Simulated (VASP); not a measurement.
# Cd2TeS (P-4m2) in VASP: G0W0 quasiparticle levels with PBE

Aim: the G0W0 quasiparticle levels of Cd2TeS with PBE.

Everything below comes from runs of VASP 6.6.1. Logs are shortened: lines on timing, memory, paths and dates and some standing lists are left out, and cuts for length are marked.

### Step 1. The cell of the first run

Symmetry: P-4m2, No. 115, tetragonal system. The conventional cell has a = 4.408 Å, b = 4.408 Å, c = 6.182 Å, α = 90.00°, β = 90.00°, γ = 90.00°. Within 3.4 Å of S (site symmetry -4m2) lie 4 Cd at 2.59 Å. Within 3.4 Å of Cd (site symmetry 2mm) lie 2 S at 2.59 Å and 2 Te at 2.80 Å. Te (site symmetry -4m2) has 4 Cd at 2.80 Å within 3.7 Å.

### Step 2. G0W0 quasiparticle levels, PBE

Contents of POSCAR:

```
Cd2TeS
1.0
    4.4080207364      0.0000000000      0.0000000000
    0.0000000000      4.4080207364      0.0000000000
    0.0000000000      0.0000000000      6.1822293531
S Cd Te
1 2 1
Direct
    0.0000000000      0.0000000000      0.0000000000
    0.0000000000      0.5000000000      0.7800194872
    0.5000000000      0.0000000000      0.2199805128
    0.5000000000      0.5000000000      0.5000000000
```

Contents of INCAR.step1:

```
SYSTEM = Cd2TeS
ALGO = Normal
EDIFF = 1E-8
ENCUT = 500
GGA = PE
ISMEAR = 0
LASPH = .True.
LCHARG = .False.
LREAL = .False.
LWAVE = .True.
NELM = 80
PREC = Accurate
SIGMA = 0.01
```

Contents of INCAR.step2:

```
SYSTEM = Cd2TeS
ALGO = Exact
EDIFF = 1E-8
ENCUT = 500
GGA = PE
ISMEAR = 0
ISTART = 1
LASPH = .True.
LCHARG = .False.
LOPTICS = .True.
LREAL = .False.
LWAVE = .True.
NBANDS = 376
NELM = 1
PREC = Accurate
SIGMA = 0.01
```

Contents of INCAR.step3:

```
SYSTEM = Cd2TeS
ALGO = EVGW0
EDIFF = 1E-8
ENCUT = 500
ENCUTGW = 120.0
GGA = PE
ISMEAR = 0
ISTART = 1
LASPH = .True.
LCHARG = .False.
LREAL = .False.
LWAVE = .False.
NBANDS = 376
NBANDSGW = 26
NELMGW = 1
NOMEGA = 96
OMEGAMAX = 20
PREC = Accurate
PRECFOCK = Fast
SIGMA = 0.01
```

Contents of KPOINTS:

```
k-points
0
Gamma
  4 4 2
  0 0 0
```

Potentials or basis: VASP PAW PBE potentials, release 64 (S_GW, Cd_GW, Te_GW).

Launch:

```bash
$ cat potpaw_PBE.64/S_GW/POTCAR potpaw_PBE.64/Cd_GW/POTCAR potpaw_PBE.64/Te_GW/POTCAR > POTCAR
$ cp INCAR.step1 INCAR
$ mpirun -np 1 vasp_std > vasp.out
$ cp INCAR.step2 INCAR
$ mpirun -np 1 vasp_std > vasp.out
$ cp INCAR.step3 INCAR
$ mpirun -np 1 vasp_std > vasp.out
```

OUTCAR:

```text
SYSTEM = Cd2TeS
   EDIFF = 1E-8
   ENCUT = 500
   ENCUTGW = 120.0
   GGA = PE
   ISMEAR = 0
   ISTART = 1
   LASPH = .True.
   LREAL = .False.
   NELMGW = 1
   PREC = Accurate
   PRECFOCK = Fast

 ion  position               nearest neighbor table
   1  0.000  0.000  0.000-   2 2.59   3 2.59   2 2.59   3 2.59
   2  0.000  0.500  0.780-   1 2.59   1 2.59   4 2.80   4 2.80
   3  0.500  0.000  0.220-   1 2.59   1 2.59   4 2.80   4 2.80
   4  0.500  0.500  0.500-   2 2.80   3 2.80   3 2.80   2 2.80

  LATTYP: Found a simple tetragonal cell.
 ALAT       =     4.4080207364
 C/A-ratio  =     1.4024955241

  Lattice vectors:

 A1 = (   4.4080207364,   0.0000000000,   0.0000000000)
 A2 = (   0.0000000000,   4.4080207364,   0.0000000000)
 A3 = (   0.0000000000,   0.0000000000,   6.1822293531)

Analysis of symmetry for initial positions (statically):
=====================================================================
 Subroutine PRICEL returns:
 Original cell was already a primitive cell.

 Routine SETGRP: Setting up the symmetry group for a
 simple tetragonal supercell.

 Subroutine GETGRP returns: Found  8 space group operations
 (whereof  8 operations were pure point group operations)
 out of a pool of 16 trial point group operations.

The static configuration has the point symmetry D_2d.

Analysis of symmetry for dynamics (positions and initial velocities):
=====================================================================
 Subroutine PRICEL returns:
 Original cell was already a primitive cell.

 Routine SETGRP: Setting up the symmetry group for a
 simple tetragonal supercell.

 Subroutine GETGRP returns: Found  8 space group operations
 (whereof  8 operations were pure point group operations)
 out of a pool of 16 trial point group operations.

The dynamic configuration has the point symmetry D_2d.

 Subroutine INISYM returns: Found  8 space group operations
 (whereof  8 operations are pure point group operations),
 and found     1 'primitive' translations

----------------------------------------------------------------------------------------

                                     Primitive cell

  volume of cell :     120.1247

  direct lattice vectors                    reciprocal lattice vectors
     4.408020736  0.000000000  0.000000000     0.226859187  0.000000000  0.000000000
     0.000000000  4.408020736  0.000000000     0.000000000  0.226859187  0.000000000
     0.000000000  0.000000000  6.182229353     0.000000000  0.000000000  0.161753947

  length of vectors
     4.408020736  4.408020736  6.182229353     0.226859187  0.226859187  0.161753947

  position of ions in fractional coordinates (direct lattice)
     0.000000000  0.000000000  0.000000000
     0.000000000  0.500000000  0.780019487
     0.500000000  0.000000000  0.219980513
     0.500000000  0.500000000  0.500000000

  ion indices of the primitive-cell ions
   primitive index   ion index
                 1           1
                 2           2
                 3           3
                 4           4

----------------------------------------------------------------------------------------

 KPOINTS: k-points

Automatic generation of k-mesh.
 Grid dimensions read from file:
 generate k-points for:    4    4    2

 Generating k-lattice:

  Cartesian coordinates                     Fractional coordinates (reciprocal lattice)
     0.056714797  0.000000000  0.000000000     0.250000000  0.000000000  0.000000000
     0.000000000  0.056714797  0.000000000     0.000000000  0.250000000  0.000000000
     0.000000000  0.000000000  0.080876974     0.000000000  0.000000000  0.500000000

  Length of vectors
     0.056714797  0.056714797  0.080876974

  Shift w.r.t. Gamma in fractional coordinates (k-lattice)
     0.000000000  0.000000000  0.000000000

 Subroutine IBZKPT returns following result:
 ===========================================

 Found     12 irreducible k-points:

 Following reciprocal coordinates:
            Coordinates               Weight
  0.000000  0.000000  0.000000      1.000000
  0.250000  0.000000  0.000000      4.000000
  0.500000  0.000000  0.000000      2.000000
  0.250000  0.250000  0.000000      4.000000
  0.500000  0.250000  0.000000      4.000000
  0.500000  0.500000  0.000000      1.000000
  0.000000  0.000000  0.500000      1.000000
  0.250000  0.000000  0.500000      4.000000
  0.500000  0.000000  0.500000      2.000000
  0.250000  0.250000  0.500000      4.000000
  0.500000  0.250000  0.500000      4.000000
  0.500000  0.500000  0.500000      1.000000
   k-points           NKPTS =     12   k-points in BZ     NKDIM =     32   number of bands    NBANDS=    376
   number of dos      NEDOS =    301   number of ions     NIONS =      4
   total plane-waves  NPLWV =  49152
   dimension x,y,z NGX =    32 NGY =   32 NGZ =   48
   dimension x,y,z NGXF=    64 NGYF=   64 NGZF=   96
   ions per type =               1   2   1
   NGX,Y,Z   is equivalent  to a cutoff of  12.07, 12.07, 12.91 a.u.
   NGXF,Y,Z  is equivalent  to a cutoff of  24.14, 24.14, 25.82 a.u.
 SYSTEM =  Cd2TeS
   PREC   = accura    normal or accurate (medium, high low for compatibility)
   ISTART =      1    job   : 0-new  1-cont  2-samecut
   ICHARG =      0    charge: 1-file 2-atom 10-const
   ISPIN  =      1    spin polarized calculation?
   LNONCOLLINEAR =      F non collinear calculations
   LSORBIT =      F    spin-orbit coupling
   LASPH  =      T    aspherical Exc in radial PAW
   ENCUT  =  500.0 eV  36.75 Ry    6.06 a.u.   8.04  8.04 11.27*2*pi/ulx,y,z
   NELM   =     60;   NELMIN=  2; NELMDL=  0     # of ELM steps
   EDIFF  = 0.1E-07   stopping-criterion for ELM
   LREAL  =      F    real-space projection
   EDIFFG = 0.1E-06   stopping-criterion for IOM
   NSW    =      0    number of steps for IOM
   IBRION =     -1    ionic relax: 0-MD 1-quasi-New 2-CG
   NFREE  =      0    steps in history (QN), initial steepest desc. (CG)
   ISIF   =      0    stress and relaxation
   ISYM   =      3    0-nonsym 1-usesym 2-fastsym
   POTIM  = 0.5000    time-step for ionic-motion
   TEBEG  =    0.0;   TEEND  =   0.0 temperature during run
   PSTRESS=    0.0 pullay stress
   NELECT =      36.0000    total number of electrons
   NUPDOWN=      -1.0000    fix difference up-down
   EMIN   =  10.00;   EMAX   =-10.00  energy-range for DOS
   EFERMI =   0.00;   METHOD = LEGACY
   ISMEAR =     0;   SIGMA  =   0.01  broadening in eV -4-tet -1-fermi 0-gaus
   EFERMI_NEDOS =   21; number of points for ismear=-14 and -15
   IALGO  =     38    algorithm
   IMIX   =      4    mixing-type and parameters
     AMIX     =   0.40;   BMIX     =  1.00
     AMIX_MAG =   1.60;   BMIX_MAG =  1.00
  volume/ion in A,a.u.               =      30.03       202.66
  Fermi-wavevector in a.u.,A,eV,Ry     =   1.095548  2.070286 16.330068  1.200226
  Thomas-Fermi vector in A             =   2.231874
   LORBIT       =      0    0 simple, 1 ext, 2 COOP (PROOUT), +10 PAW based schemes
   GGA     = PE    functional components
   LHFCALC =     T    Hartree Fock is set to
   PRECFOCK=fast      Normal, Fast or Accurate (Low or Medium for compatibility)
   ENCUT4O =  -1.0   cutoff for four orbital integrals eV
   NKREDX  =     1    reduce k-point grid by
   NKREDY  =     1    reduce k-point grid by
   NKREDZ  =     1    reduce k-point grid by
   AEXX    =    1.0000 exact exchange contribution
   HFSCREEN=    0.0000 screening length (either q_TF or 0.3 A-1)
   HFSCREENC=   0.0000 screening length for correlation (either q_TF or 0.3 A-1)
   ENCUTFOCK=  -1.0 apply spherical cutoff to Coloumb kernel
   IVDW    =     0    specifies the selected vdW correction
   LEPSILON=     F    determine dielectric tensor
   LRPA    =     F    only Hartree local field effects (RPA)
   LRPAFORCE           =     F    calculate RPA forces
   ENCUTGW             = 120.0    cutoff for response function in eV
   ENCUTGWSOFT         =  96.0    soft cutoff for Coulomb kernel in GW response function in eV
   ENCUTLF             =  -1.0    cutoff for local field effects
   NELMGW              =     1    number of iterations in solving QP/BSE equation
   NELMHF              =     1    number of iterations in the inner HF iteration
   NKREDLFX            =     1    NKREDLFY  =   1   NKREDLFZ  =   1
 non-spin polarized calculation
 Gauss-broadening in eV      SIGMA  =   0.01
  energy-cutoff  :      500.00
  volume of cell :      120.12
 maximum number of plane-waves:      3080
  NGX = 18; NGY = 18; NGZ = 28
   NGX = 17   NGY = 17   NGZ = 23
 maximum number of plane-waves:       380
 NGX is ok and might be reduce to    18

 QP shifts <psi_nk| G(iteration)W_0 |psi_nk>: iteration 1
 for sc-GW calculations column KS-energies equals QP-energies in previous step
 and V_xc(KS)=  KS-energies - (<T + V_ion + V_H > + <T+V_H+V_ion>^1  + <V_x>^1)

 k-point   1 :       0.0000    0.0000    0.0000
  band No.  KS-energies  QP-energies   sigma(KS)   V_xc(KS)     V^pw_x(r,r')   Z            occupation Imag(sigma)

      1      -9.3962      -9.6097     -13.5758     -13.2137     -20.9781       0.5897       2.0000       0.9781
      2      -7.7094      -8.1957     -12.2978     -11.5243     -17.8984       0.6286       2.0000       0.8148
      3      -5.1636      -6.7643     -17.6235     -15.2174     -22.9587       0.6652       2.0000       0.2182
      4      -5.1636      -6.7643     -17.6235     -15.2174     -22.9587       0.6652       2.0000       0.2182
      5      -5.1451      -6.7417     -17.6327     -15.2319     -22.9825       0.6650       2.0000       0.2211
      6      -4.9955      -6.6458     -17.6220     -15.1602     -22.8449       0.6703       2.0000       0.1888
[... 18 lines left out ...]
     25      11.6530      11.5612      -7.8138      -7.6854      -2.5451       0.7145       0.0000      -0.2556
     26      11.7127      11.7270      -9.0884      -9.1088      -3.8648       0.7013       0.0000      -0.2918

 k-point   2 :       0.2500    0.0000    0.0000
  band No.  KS-energies  QP-energies   sigma(KS)   V_xc(KS)     V^pw_x(r,r')   Z            occupation Imag(sigma)

      1      -9.3243      -9.5502     -13.7335     -13.3535     -21.1111       0.5945       2.0000       0.9694
      2      -7.6437      -8.1411     -12.3583     -11.5698     -17.9228       0.6308       2.0000       0.8061
      3      -5.1369      -6.7394     -17.6559     -15.2479     -22.9906       0.6655       2.0000       0.2168
      4      -5.1030      -6.7146     -17.6900     -15.2715     -23.0168       0.6664       2.0000       0.2150
      5      -5.0417      -6.6130     -17.4420     -15.0839     -22.7324       0.6663       2.0000       0.2297
      6      -5.0121      -6.6437     -17.7259     -15.2860     -23.0226       0.6687       2.0000       0.2061
[... 288 lines left out ...]
     25      10.3676      10.4339      -9.0479      -9.1412      -4.3308       0.7106       0.0000      -0.1814
     26      10.6661      10.7620      -9.2097      -9.3445      -4.3144       0.7114       0.0000      -0.2135

 k-point  12 :       0.5000    0.5000    0.5000
  band No.  KS-energies  QP-energies   sigma(KS)   V_xc(KS)     V^pw_x(r,r')   Z            occupation Imag(sigma)

      1      -9.1452      -9.4026     -14.0745     -13.6547     -21.3861       0.6132       2.0000       0.9516
      2      -7.4321      -8.0094     -12.8975     -12.0020     -18.3992       0.6447       2.0000       0.7570
      3      -5.0659      -6.7186     -17.8201     -15.3513     -23.1138       0.6694       2.0000       0.2015
      4      -5.0121      -6.6283     -17.7232     -15.3040     -23.0197       0.6681       2.0000       0.2065
      5      -5.0121      -6.6283     -17.7232     -15.3040     -23.0197       0.6681       2.0000       0.2065
      6      -4.9148      -6.5627     -17.9479     -15.4851     -23.2660       0.6691       2.0000       0.2003
[... 18 lines left out ...]
     25      10.2439      10.2233      -8.3580      -8.3297      -3.8617       0.7257       0.0000      -0.1586
     26      10.2439      10.2233      -8.3580      -8.3297      -3.8617       0.7257       0.0000      -0.1586
```

It took 26 min on 1 thread of Intel Xeon 6975P-C (Granite Rapids), shared host; peak memory 2.7 GiB.

Results:

```
Quasiparticle gap                                   : 1.08 eV
Least direct quasiparticle gap                      : 1.08 eV
Band gap of the starting levels on the mesh         : 0.49 eV
Least direct gap of the starting levels on the mesh : 0.49 eV
```

Caveat: the k points lie up to 0.51 Å⁻¹ apart; bands, screening cutoff and mesh are small and nothing is extrapolated, so the quasiparticle values aren't converged; spin-orbit coupling is left out, which moves the levels of the heavy elements.
